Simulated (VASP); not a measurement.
# A VASP study of SiGeC2 (PW91): structure first, properties next, part 2 of 6

Aim: relax SiGeC2, then compute properties on the relaxed cell. The cell is invented: it takes the structure of COD entry 1011031, SiC (space group 216 there), with some of its atoms replaced by other elements, volume scaled by an estimate. It may not be a known or stable phase.

VASP 6.6.1; PW91; plane waves and PAW (Ge_d, Si, C); invented cell.

So far, gap on the k-mesh (eV): step 2 (rough relaxation of the start cell) 1.48.

### Step 3. Relaxing cell and atoms (PW91)

Properties are meant for the cell that this level of theory prefers, so cell and atoms are relaxed first (ISIF = 3) until forces and stress are small; EDIFFG sets the threshold.

Contents of INCAR:

```
SYSTEM = SiGeC2
PREC = Accurate
ENCUT = 520
EDIFF = 1E-06
NELM = 100
ISMEAR = -1
SIGMA = 0.05
LREAL = .FALSE.
ALGO = Normal
GGA = 91
NBANDS = 19
LORBIT = 11
LWAVE = .FALSE.
LCHARG = .FALSE.
KPAR = 2
IBRION = 2
NSW = 60
ISIF = 3
EDIFFG = -0.01
```

Contents of POSCAR:

```
SiGeC2
1.0
    1.5886208512      0.9171908424      5.1869735523
   -1.5886208512      0.9171908424      5.1869735523
    0.0000000000     -1.8343806513      5.1869735494
Ge Si C
1 1 2
Direct
    0.4995852138      0.4995852138      0.4995852139
    0.0004743037      0.0004743037      0.0004743037
    0.1214886734      0.1214886734      0.1214886735
    0.6284518090      0.6284518090      0.6284518090
```

Contents of KPOINTS:

```
Automatic mesh
0
Gamma
10 10 10
0 0 0
```

Potentials, in the order of the species: Ge_d, Si and C (PBE family, release 64).

Run with:

```console
$ mpirun -np 2 vasp_std
```

The log of the run:

```text
[banner, memory and clock lines left out]
running    2 mpi-ranks, on    1 nodes
 distrk:  each k-point on    1 cores,    2 groups
 distr:  one band on    1 cores,    1 groups

 POSCAR found type information on POSCAR GeSiC
 POSCAR found :  3 types and       4 ions
 [... a notice as in an earlier step ...]

 LDA part: xc-table for (Slater(with rela. corr.)+CA(PZ))
 , standard interpolation
 POSCAR, INCAR and KPOINTS ok, starting setup
 FFT: planning ... GRIDC
 FFT: planning ... GRID_SOFT
 FFT: planning ... GRID
 WAVECAR not read
 entering main loop
       N       E                     dE             d eps       ncg     rms          rms(c)
DAV:   1     0.180088298008E+03    0.18009E+03   -0.12967E+04  5164   0.287E+03
DAV:   2    -0.682447521800E+01   -0.18691E+03   -0.17731E+03  4822   0.616E+02
DAV:   3    -0.305247412372E+02   -0.23700E+02   -0.23457E+02  5099   0.126E+02
DAV:   4    -0.313971787743E+02   -0.87244E+00   -0.87092E+00  6233   0.249E+01
DAV:   5    -0.314081601643E+02   -0.10981E-01   -0.10979E-01  5379   0.311E+00    0.109E+01
DAV:   6    -0.279618122493E+02    0.34463E+01   -0.11079E+01  6171   0.261E+01    0.433E+00
DAV:   7    -0.279286615944E+02    0.33151E-01   -0.10028E+00  5500   0.561E+00    0.228E+00
DAV:   8    -0.279108634197E+02    0.17798E-01   -0.66982E-02  5942   0.354E+00    0.413E-01
DAV:   9    -0.279090796203E+02    0.17838E-02   -0.11383E-02  6814   0.119E+00    0.129E-01
DAV:  10    -0.279092510293E+02   -0.17141E-03   -0.11382E-03  5931   0.461E-01    0.624E-02
DAV:  11    -0.279092930174E+02   -0.41988E-04   -0.11899E-04  5549   0.904E-02    0.152E-02
DAV:  12    -0.279092914828E+02    0.15346E-05   -0.12527E-05  6012   0.600E-02    0.794E-03
DAV:  13    -0.279092917952E+02   -0.31235E-06   -0.18369E-06  4335   0.149E-02
   1 F= -.27909292E+02 E0= -.27909292E+02  d E =-.279093E+02
 curvature:   0.00 expect dE= 0.000E+00 dE for cont linesearch  0.000E+00
 trial: gam= 0.00000 g(F)=  0.123E-03 g(S)=  0.310E-03 ort = 0.000E+00 (trialstep = 0.100E+01)
 search vector abs. value=  0.433E-03
 bond charge predicted
       N       E                     dE             d eps       ncg     rms          rms(c)
DAV:   1    -0.279105131727E+02   -0.12217E-02   -0.31375E-02  5791   0.277E+00    0.210E-01
DAV:   2    -0.279096670058E+02    0.84617E-03   -0.22714E-03  6002   0.844E-01    0.116E-01
DAV:   3    -0.279093027789E+02    0.36423E-03   -0.74044E-04  6122   0.538E-01    0.246E-02
DAV:   4    -0.279092955040E+02    0.72749E-05   -0.94129E-05  5811   0.118E-01    0.179E-02
DAV:   5    -0.279092899941E+02    0.55099E-05   -0.11512E-05  6183   0.484E-02    0.561E-03
DAV:   6    -0.279092896053E+02    0.38881E-06   -0.94306E-07  2814   0.116E-02
   2 F= -.27909290E+02 E0= -.27909290E+02  d E =0.218990E-05
[...]
3 F= -.27909394E+02 E0= -.27909393E+02  d E =-.101706E-03
[...]
4 F= -.27909393E+02 E0= -.27909393E+02  d E =-.101301E-03
[...]
5 F= -.27909394E+02 E0= -.27909394E+02  d E =-.102007E-03
[...]
6 F= -.27909394E+02 E0= -.27909394E+02  d E =-.101935E-03
 curvature:  -0.07 expect dE=-0.110E-05 dE for cont linesearch -0.216E-08
 ZBRENT: accuracy reached
 trial: gam= 0.04654 g(F)=  0.145E-04 g(S)=  0.194E-05 ort =-0.373E-05 (trialstep = 0.900E+00)
 search vector abs. value=  0.170E-04
 bond charge predicted
       N       E                     dE             d eps       ncg     rms          rms(c)
DAV:   1    -0.279094032226E+02   -0.93656E-05   -0.15211E-03  4462   0.314E-01    0.142E-02
DAV:   2    -0.279094011099E+02    0.21127E-05   -0.23091E-05  6222   0.499E-02    0.747E-03
DAV:   3    -0.279093999111E+02    0.11988E-05   -0.25900E-06  4876   0.266E-02    0.243E-03
DAV:   4    -0.279093998927E+02    0.18399E-07   -0.83366E-07  2830   0.871E-03
   7 F= -.27909400E+02 E0= -.27909400E+02  d E =-.616268E-05
 trial-energy change:   -0.000006  1 .order   -0.000005   -0.000015    0.000004
 step:   0.7175(harm=  0.7175)  dis= 0.00024  next Energy=   -27.909400 (dE=-0.583E-05)
 reached required accuracy - stopping structural energy minimisation
```

It took 7 min on 2 MPI ranks of AMD EPYC 7R43, shared host; peak memory 0.62 GiB; 14 min of CPU time.

From OUTCAR (step 3):

```text
  LATTYP: Found a trigonal (rhomboedric) cell.
 ALAT       =     5.5017860630
 COS(alpha) =     0.8332510473

The static configuration has the point symmetry C_3v.

 Found    116 irreducible k-points:

   k-points           NKPTS =    116   k-points in BZ     NKDIM =    116   number of bands    NBANDS=     19

   dimension x,y,z NGX =    42 NGY =   42 NGZ =   42
   dimension x,y,z NGXF=    84 NGYF=   84 NGZF=   84

   ENCUT  =  520.0 eV  38.22 Ry    6.18 a.u.  10.23 10.23 10.23*2*pi/ulx,y,z

   NELECT =      26.0000    total number of electrons

 E-fermi :   8.1019

 k-point     1 :       0.0000    0.0000    0.0000
  band No.  band energies     occupation
    ...
      9       5.9922      2.00000
     10       5.9922      2.00000
     11       7.2220      2.00000
     12       7.3505      2.00000
     13       7.3505      2.00000
     14      11.3881      0.00000
     15      11.9668      0.00000
     16      13.8346      0.00000
     17      13.8346      0.00000
     18      13.8508      0.00000
    ...

 k-point     2 :       0.1000    0.0000   -0.0000
  band No.  band energies     occupation
    ...
      9       5.1201      2.00000
     10       5.8103      2.00000
     11       6.4722      2.00000
     12       7.0469      2.00000
     13       7.0767      2.00000
     14      11.9337      0.00000
     15      12.3929      0.00000
     16      13.4400      0.00000
     17      13.9057      0.00000
     18      14.2309      0.00000
    ...

  Total       -0.0004978     -0.0004978      0.0081454      0.0000000      0.0000000      0.0000000
  in kB       -0.0175690     -0.0175690      0.2874743      0.0000000      0.0000000      0.0000000
  external PRESSURE =       0.0841121 kB  Pullay stress =       0.0000000 kB

  energy-cutoff  :      520.00
  volume of cell :       45.40
      direct lattice vectors                 reciprocal lattice vectors
     1.588701739  0.917237543  5.192167375     0.314722385  0.181705089  0.064199254
    -1.588701739  0.917237543  5.192167375    -0.314722385  0.181705089  0.064199254
     0.000000000 -1.834474052  5.192167372     0.000000000 -0.363410178  0.064199290

 POSITION                                       TOTAL-FORCE (eV/Angst)
 -----------------------------------------------------------------------------------
      0.00000      0.00000      7.78223         0.000000     -0.000000     -0.003448
      0.00000      0.00000      0.00660         0.000000      0.000000      0.000294
      0.00000      0.00000      1.89163         0.000000      0.000000      0.004563
      0.00000      0.00000      9.79018         0.000000     -0.000000     -0.001410
 -----------------------------------------------------------------------------------
    total drift:                               -0.000000     -0.000007     -0.000491

  FREE ENERGIE OF THE ION-ELECTRON SYSTEM (eV)
  ---------------------------------------------------
  free  energy   TOTEN  =       -27.9093998927 eV

  energy  without entropy=      -27.9093998873  energy(sigma->0) =      -27.90939989

 total charge
# of ion       s       p       d       tot
------------------------------------------
    1        1.057   1.390  10.199  12.646
    2        0.703   0.935   0.000   1.639
    3        0.837   1.639   0.000   2.475
    4        0.831   1.627   0.000   2.458
--------------------------------------------------
tot          3.428   5.591  10.199  19.218

[... 2 parts as in an earlier step ...]

[... 7 further parts left out ...]
```

CONTCAR:

```
SiGeC2
   1.00000000000000
     1.5887017391395533    0.9172375434091846    5.1921673752265729
    -1.5887017391395533    0.9172375434091846    5.1921673752265729
     0.0000000000000000   -1.8344740522302294    5.1921673721405472
  Ge              Si              C
     1     1     2
Direct
     0.4996131483238927    0.4996131483238927    0.4996131484238856
     0.0004234910492259    0.0004234910492259    0.0004234910492346
     0.1214411159377275    0.1214411159377275    0.1214411160377230
     0.6285222445891594    0.6285222445891594    0.6285222445891516
```

The steps of the relaxation:

```csv
step,energy less that of the first step (eV),largest force (eV/Å),pressure (GPa),volume (Å³)
1,0.0000,0.0373,0.24,45.35
2,0.0000,0.0455,-0.24,45.46
3,-0.0001,0.0145,0.02,45.40
4,-0.0001,0.0151,-0.07,45.41
5,-0.0001,0.0163,-0.06,45.40
6,-0.0001,0.0150,-0.02,45.40
7,-0.0001,0.0046,0.01,45.40
```

```csv
"conventional cell, symmetrised",before,after,change
a (Å),3.177,3.177,+0.0 %
b (Å),3.177,3.177,+0.0 %
c (Å),15.561,15.577,+0.1 %
volume (Å³/atom),11.34,11.35,+0.1 %
```

Final coordinates:

```xyz
4
Lattice="1.5887 0.9172 5.1922 -1.5887 0.9172 5.1922 0.0000 -1.8345 5.1922" Properties=species:S:1:pos:R:3 pbc="T T T"
Ge    0.0000    0.0000    7.7822
Si    0.0000    0.0000    0.0066
C     0.0000    0.0000    1.8916
C     0.0000    0.0000    9.7902
```

Numbers from this step:

* irreducible k-points: 116
* free energy (TOTEN): -27.91 eV
* Fermi energy: 8.102 eV
* pressure: 0.008411 GPa
* SCF cycles over all ionic steps: 36
* gap on the k-mesh: 1.475 eV
* least direct gap on the k-mesh: 2.744 eV

It ends with a largest force of 0.005 eV/Å and a pressure of 0.01 GPa.

[end of part 2 of 6]

[Lines on the potential files, build, host, timing and source positions are cut from VASP's logs without a mark.]

[Logs are printed without paths, hosts, clocks, repeated set-up lines and the standing remarks that a program may print on its own settings, such as how far it seeks lower states.]

[Hosts, paths, dates, database ids (printed as entryN), source tags and the programs' standing remarks are cut or masked in the printed files.]

[A measured line is paired with the nearest computed mode of its activity, which favours agreement.]

[In band tables of VASP the shares of atoms and orbitals are scaled to a sum of 1 inside the atoms' spheres.]
